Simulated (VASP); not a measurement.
# CaHSCl (P6_3mc) in VASP: single point with r2SCAN

Aim: the single point of CaHSCl with r2SCAN.

Program: VASP 6.6.1. These are calculated values, not measurements. Logs are shortened: lines on timing, memory, paths and dates and some standing lists are left out, and cuts for length are marked.

## (1) The cell of the first run

The structure is hexagonal, space group P6_3mc (No. 186). The conventional cell has a = 4.241 Å, b = 4.241 Å, c = 12.242 Å, α = 90.00°, β = 90.00°, γ = 120.00°. Ca (site symmetry 3m) has 3 S at 2.78 Å and 3 Cl at 2.83 Å and 3 H at 3.61 Å within 3.7 Å. H (site symmetry 3m) has 1 S at 1.34 Å within 1.8 Å. Within 3.7 Å of Cl (site symmetry 3m) lie 3 Ca at 2.83 Å and 3 H at 3.19 Å and 3 S at 3.68 Å. Within 1.8 Å of S (site symmetry 3m) lie 1 H at 1.34 Å.

## (2) Single point, r2SCAN

Input file POSCAR:

```
CaHSCl
1.0
    4.2407612807      0.0000000000      0.0000000000
   -2.1203806403      3.6726070005      0.0000000000
    0.0000000000      0.0000000000     12.2416247275
Ca H Cl S
2 2 2 2
Direct
    0.3333333333      0.6666666667     -0.0389522709
    0.6666666667      0.3333333333      0.4610477291
    0.0000000000      0.0000000000      0.1777961284
    0.0000000000      0.0000000000      0.6777961284
    0.3333333333      0.6666666667      0.3444648865
    0.6666666667      0.3333333333      0.8444648865
    0.0000000000      0.0000000000      0.0684902560
    0.0000000000      0.0000000000      0.5684902560
```

Input file INCAR.step1:

```
SYSTEM = CaHSCl
  ALGO = Normal
  EDIFF = 1E-4
  ENCUT = 520
  GGA = PE
  ISMEAR = 0
  LASPH = .True.
  LCHARG = .False.
  LREAL = .False.
  LWAVE = .True.
  NBANDS = 34
  NELM = 80
  PREC = Accurate
  SIGMA = 0.03
```

Input file INCAR.step2:

```
SYSTEM = CaHSCl
  ALGO = Normal
  EDIFF = 1E-6
  ENCUT = 520
  ISIF = 2
  ISMEAR = 0
  ISTART = 1
  LASPH = .True.
  LCHARG = .False.
  LMIXTAU = .True.
  LREAL = .False.
  LWAVE = .False.
  METAGGA = R2SCAN
  NBANDS = 34
  NELM = 80
  PREC = Accurate
  SIGMA = 0.03
```

Input file KPOINTS:

```
k-points
0
Gamma
  6 6 2
  0 0 0
```

Potentials or basis: VASP PAW PBE potentials, release 64 (Ca_sv, H, Cl, S).

Command:

```
$ cat potpaw_PBE.64/Ca_sv/POTCAR potpaw_PBE.64/H/POTCAR potpaw_PBE.64/Cl/POTCAR potpaw_PBE.64/S/POTCAR > POTCAR
$ cp INCAR.step1 INCAR
$ mpirun -np 1 vasp_std > vasp.out
$ cp INCAR.step2 INCAR
$ mpirun -np 1 vasp_std > vasp.out
```

OUTCAR:

```text
SYSTEM = CaHSCl
   EDIFF = 1E-6
   ENCUT = 520
   ISIF = 2
   ISMEAR = 0
   ISTART = 1
   LASPH = .True.
   LREAL = .False.
   METAGGA = R2SCAN
   NELM = 80
   PREC = Accurate

 ion  position               nearest neighbor table
   1  0.333  0.667  0.961-   7 2.78   7 2.78   7 2.78   6 2.83   6 2.83   6 2.83
   2  0.667  0.333  0.461-   8 2.78   8 2.78   8 2.78   5 2.83   5 2.83   5 2.83
   3  0.000  0.000  0.178-   7 1.34
   4  0.000  0.000  0.678-   8 1.34
   5  0.333  0.667  0.344-   2 2.83   2 2.83   2 2.83
   6  0.667  0.333  0.844-   1 2.83   1 2.83   1 2.83
   7  0.000  0.000  0.068-   3 1.34   1 2.78   1 2.78   1 2.78
   8  0.000  0.000  0.568-   4 1.34   2 2.78   2 2.78   2 2.78

  LATTYP: Found a hexagonal cell.
 ALAT       =     4.2407612807
 C/A-ratio  =     2.8866573516

  Lattice vectors:

 A1 = (   4.2407612807,   0.0000000000,   0.0000000000)
 A2 = (  -2.1203806403,   3.6726070005,   0.0000000000)
 A3 = (   0.0000000000,   0.0000000000,  12.2416247275)

Analysis of symmetry for initial positions (statically):
=====================================================================
 Subroutine PRICEL returns:
 Original cell was already a primitive cell.

 Routine SETGRP: Setting up the symmetry group for a
 hexagonal supercell.

 Subroutine GETGRP returns: Found 12 space group operations
 (whereof  6 operations were pure point group operations)
 out of a pool of 24 trial point group operations.

The static configuration has the point symmetry C_3v.
 The point group associated with its full space group is C_6v.

Analysis of symmetry for dynamics (positions and initial velocities):
=====================================================================
 Subroutine PRICEL returns:
 Original cell was already a primitive cell.

 Routine SETGRP: Setting up the symmetry group for a
 hexagonal supercell.

 Subroutine GETGRP returns: Found 12 space group operations
 (whereof  6 operations were pure point group operations)
 out of a pool of 24 trial point group operations.

The dynamic configuration has the point symmetry C_3v.
 The point group associated with its full space group is C_6v.

 Subroutine INISYM returns: Found 12 space group operations
 (whereof  6 operations are pure point group operations),
 and found     1 'primitive' translations

----------------------------------------------------------------------------------------

                                     Primitive cell

  volume of cell :     190.6590

  direct lattice vectors                    reciprocal lattice vectors
     4.240761281  0.000000000  0.000000000     0.235806718  0.136143072  0.000000000
    -2.120380640  3.672607001  0.000000000     0.000000000  0.272286144  0.000000000
     0.000000000  0.000000000 12.241624727     0.000000000  0.000000000  0.081688503

  length of vectors
     4.240761281  4.240761281 12.241624727     0.272286144  0.272286144  0.081688503

  position of ions in fractional coordinates (direct lattice)
     0.333333333  0.666666667  0.961047729
     0.666666667  0.333333333  0.461047729
     0.000000000  0.000000000  0.177796128
     0.000000000  0.000000000  0.677796128
     0.333333333  0.666666667  0.344464886
     0.666666667  0.333333333  0.844464886
     0.000000000  0.000000000  0.068490256
     0.000000000  0.000000000  0.568490256

  ion indices of the primitive-cell ions
   primitive index   ion index
                 1           1
                 2           2
                 3           3
                 4           4
                 5           5
                 6           6
                 7           7
                 8           8

----------------------------------------------------------------------------------------

 KPOINTS: k-points

Automatic generation of k-mesh.
 Grid dimensions read from file:
 generate k-points for:    6    6    2

 Generating k-lattice:

  Cartesian coordinates                     Fractional coordinates (reciprocal lattice)
     0.039301120  0.022690512  0.000000000     0.166666667  0.000000000  0.000000000
     0.000000000  0.045381024  0.000000000     0.000000000  0.166666667  0.000000000
     0.000000000  0.000000000  0.040844252     0.000000000  0.000000000  0.500000000

  Length of vectors
     0.045381024  0.045381024  0.040844252

  Shift w.r.t. Gamma in fractional coordinates (k-lattice)
     0.000000000  0.000000000  0.000000000

 Subroutine IBZKPT returns following result:
 ===========================================

 Found     14 irreducible k-points:

 Following reciprocal coordinates:
            Coordinates               Weight
  0.000000  0.000000  0.000000      1.000000
  0.166667 -0.000000  0.000000      6.000000
  0.333333 -0.000000  0.000000      6.000000
  0.500000  0.000000  0.000000      3.000000
  0.166667  0.166667  0.000000      6.000000
  0.333333  0.166667  0.000000     12.000000
  0.333333  0.333333  0.000000      2.000000
  0.000000  0.000000  0.500000      1.000000
  0.166667 -0.000000  0.500000      6.000000
  0.333333 -0.000000  0.500000      6.000000
  0.500000  0.000000  0.500000      3.000000
  0.166667  0.166667  0.500000      6.000000
  0.333333  0.166667  0.500000     12.000000
  0.333333  0.333333  0.500000      2.000000
   k-points           NKPTS =     14   k-points in BZ     NKDIM =     14   number of bands    NBANDS=     34
   number of dos      NEDOS =    301   number of ions     NIONS =      8
   total plane-waves  NPLWV =  98304
   dimension x,y,z NGX =    32 NGY =   32 NGZ =   96
   dimension x,y,z NGXF=    64 NGYF=   64 NGZF=  192
   ions per type =               2   2   2   2
   NGX,Y,Z   is equivalent  to a cutoff of  12.54, 12.54, 13.04 a.u.
   NGXF,Y,Z  is equivalent  to a cutoff of  25.09, 25.09, 26.07 a.u.
 SYSTEM =  CaHSCl
   PREC   = accura    normal or accurate (medium, high low for compatibility)
   ISTART =      1    job   : 0-new  1-cont  2-samecut
   ICHARG =      0    charge: 1-file 2-atom 10-const
   ISPIN  =      1    spin polarized calculation?
   LNONCOLLINEAR =      F non collinear calculations
   LSORBIT =      F    spin-orbit coupling
   LASPH  =      T    aspherical Exc in radial PAW
   ENCUT  =  520.0 eV  38.22 Ry    6.18 a.u.   7.89  7.89 22.76*2*pi/ulx,y,z
   NELM   =     80;   NELMIN=  2; NELMDL=  0     # of ELM steps
   EDIFF  = 0.1E-05   stopping-criterion for ELM
   LREAL  =      F    real-space projection
   EDIFFG = 0.1E-04   stopping-criterion for IOM
   NSW    =      0    number of steps for IOM
   IBRION =     -1    ionic relax: 0-MD 1-quasi-New 2-CG
   NFREE  =      0    steps in history (QN), initial steepest desc. (CG)
   ISIF   =      2    stress and relaxation
   ISYM   =      2    0-nonsym 1-usesym 2-fastsym
   POTIM  = 0.5000    time-step for ionic-motion
   TEBEG  =    0.0;   TEEND  =   0.0 temperature during run
   PSTRESS=    0.0 pullay stress
   NELECT =      48.0000    total number of electrons
   NUPDOWN=      -1.0000    fix difference up-down
   EMIN   =  10.00;   EMAX   =-10.00  energy-range for DOS
   EFERMI =   0.00;   METHOD = LEGACY
   ISMEAR =     0;   SIGMA  =   0.03  broadening in eV -4-tet -1-fermi 0-gaus
   EFERMI_NEDOS =   21; number of points for ismear=-14 and -15
   IALGO  =     38    algorithm
   IMIX   =      4    mixing-type and parameters
     AMIX     =   0.40;   BMIX     =  1.00
     AMIX_MAG =   1.60;   BMIX_MAG =  1.00
  volume/ion in A,a.u.               =      23.83       160.83
  Fermi-wavevector in a.u.,A,eV,Ry     =   1.033720  1.953447 14.538865  1.068576
  Thomas-Fermi vector in A             =   2.167980
   LORBIT       =      0    0 simple, 1 ext, 2 COOP (PROOUT), +10 PAW based schemes
   METAGGA = R2SCAN    functional components
   LHFCALC =     F    Hartree Fock is set to
   AEXX    =    0.0000 exact exchange contribution
   IVDW    =     0    specifies the selected vdW correction
   LEPSILON=     F    determine dielectric tensor
   LRPA    =     F    only Hartree local field effects (RPA)
 non-spin polarized calculation
 Gauss-broadening in eV      SIGMA  =   0.03
  energy-cutoff  :      520.00
  volume of cell :      190.66
 maximum number of plane-waves:      5184
 NGX is ok and might be reduce to    32
   NGX = 15   NGY = 15   NGZ = 45

 number of electron      48.0000004 magnetization

 Free energy of the ion-electron system (eV)
  ---------------------------------------------------
  ext. energy  EPLUGINS =         0.00000000
  ---------------------------------------------------
  free energy    TOTEN  =       -62.29401192 eV

  energy without entropy =      -62.29401192  energy(sigma->0) =      -62.29401192

 E-fermi :  -0.1057     XC(G=0):  -8.1763

 val. band max:       -0.3315398379   @ k =   0.0000   0.0000   0.0000
 cond. band min:       4.3193218030   @ k =   0.0000   0.0000   0.0000
 fundamental gap:      4.6508616409
 Fermi energy:        -0.1056666637

 k-point     1 :       0.0000    0.0000    0.0000
  band No.  band energies     occupation
      1     -40.8706      2.00000
      2     -40.8705      2.00000
      3     -21.0455      2.00000
      4     -21.0448      2.00000
      5     -20.9854      2.00000
      6     -20.9854      2.00000
[... 26 lines left out ...]
     33       6.7691      0.00000
     34       7.0935      0.00000

 k-point     2 :       0.1667   -0.0000    0.0000
  band No.  band energies     occupation
      1     -40.8695      2.00000
      2     -40.8695      2.00000
      3     -21.0388      2.00000
      4     -21.0382      2.00000
      5     -21.0100      2.00000
      6     -21.0099      2.00000
[... 26 lines left out ...]
     33       6.8422      0.00000
     34       7.0494      0.00000
[... 405 lines left out ...]
     33       7.2940      0.00000
     34       7.2940      0.00000

 k-point    14 :       0.3333    0.3333    0.5000
  band No.  band energies     occupation
      1     -40.8660      2.00000
      2     -40.8660      2.00000
      3     -21.0518      2.00000
      4     -21.0518      2.00000
      5     -21.0478      2.00000
      6     -21.0478      2.00000
[... 26 lines left out ...]
     33       7.1439      0.00000
     34       7.1439      0.00000

------------------------ aborting loop because EDIFF is reached ----------------------------------------

  FORCE on cell =-STRESS in cart. coord.  units (eV):
  Direction    XX          YY          ZZ          XY          YZ          ZX
  --------------------------------------------------------------------------------------
  -------------------------------------------------------------------------------------
  Total        0.1556279      0.1556279     -0.0190820      0.0000000      0.0000000      0.0000000
  in kB        1.3077980      1.3077980     -0.1603528      0.0000000      0.0000000      0.0000000
  external PRESSURE =       0.8184144 kB  Pullay stress =       0.0000000 kB

 VOLUME and BASIS-vectors are now :
 -----------------------------------------------------------------------------
  energy-cutoff  :      520.00
  volume of cell :      190.66
      direct lattice vectors                 reciprocal lattice vectors
     4.240761281  0.000000000  0.000000000     0.235806718  0.136143072  0.000000000
    -2.120380640  3.672607001  0.000000000     0.000000000  0.272286144  0.000000000
     0.000000000  0.000000000 12.241624727     0.000000000  0.000000000  0.081688503

 POSITION                                       TOTAL-FORCE (eV/Angst)
 -----------------------------------------------------------------------------------
     -0.00000      2.44840     11.76479         0.000000     -0.000000     -0.018414
      2.12038      1.22420      5.64397        -0.000000      0.000000     -0.018414
      0.00000      0.00000      2.17651        -0.000000      0.000000     -0.047671
      0.00000      0.00000      8.29733        -0.000000      0.000000     -0.047671
     -0.00000      2.44840      4.21681        -0.000000      0.000000     -0.017225
      2.12038      1.22420     10.33762         0.000000      0.000000     -0.017225
      0.00000      0.00000      0.83843        -0.000000      0.000000      0.083311
      0.00000      0.00000      6.95924        -0.000000     -0.000000      0.083311
 -----------------------------------------------------------------------------------
    total drift:                               -0.000000      0.000000     -0.003558

  FREE ENERGIE OF THE ION-ELECTRON SYSTEM (eV)
  ---------------------------------------------------
  free  energy   TOTEN  =       -62.2940119184 eV

  energy  without entropy=      -62.2940119184  energy(sigma->0) =      -62.29401192
```

Run time: 3.7 min. Hardware: 1 thread of Intel Xeon 6975P-C (Granite Rapids), shared host; peak memory 0.38 GiB.

Results:

```yaml
Free_energy: -62.2940 eV
Pressure: 0.1 GPa
Largest_force: 0.083 eV/Å
Band_gap_on_the_k_mesh: 4.65 eV
```

Forces on the atoms (eV/Å):
```
Ca   0.000  0.000 -0.018
Ca   0.000  0.000 -0.018
H    0.000  0.000 -0.048
H    0.000  0.000 -0.048
Cl   0.000  0.000 -0.017
Cl   0.000  0.000 -0.017
S    0.000  0.000  0.083
S    0.000  0.000  0.083
```

Caveat: the PAW data sets were made with another functional, which shifts forces and pressure a little. A k mesh can miss the band edges.
